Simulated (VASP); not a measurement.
Data:

```
AlTi
1.0
    2.84163     0.00000     0.00000
    0.00000     2.84163     0.00000
    0.00000     0.00000     4.06542
Al Ti
1 1
Cartesian
  1.42081   1.42081   2.03271
  0.00000   0.00000   0.00000
```

Computed with r2SCAN+rVV10, VASP's PBE PAW potentials (set 64) (plane waves; VASP 6.6.1). Run with 400 eV cut-off, 12×12×8 Γ-centred mesh, first-order Methfessel-Paxton smearing of 0.10 eV, potentials Al Ti_sv.

Energy and stress use the plane-wave basis of the starting cell.

Task: The ions, cell shape and volume are relaxed. Give the cell that the relaxation ends in.

Result: 
```
AlTi
1.0
    2.81034     0.00000     0.00000
    0.00000     2.81034     0.00000
    0.00000     0.00000     4.04248
Al Ti
1 1
Cartesian
  1.40517   1.40517   2.02124
  0.00000   0.00000   0.00000
```
Space group P4/mmm (123), at a tolerance of 0.03 Å.

Task: How do energy and volume change from the first to the last step?

Result: The energy (σ→0) changes by -5.1 meV/atom and the volume by -2.7 %, in 6 ionic steps.

The structure comes from a measured TiAl entry (P4/mmm) of the Crystallography Open Database, whose conditions weren't checked. This run relaxes it. Symmetry was kept, so distortions that lower it aren't found. The electron count is odd and the run is not spin-polarised, which forces a metal.
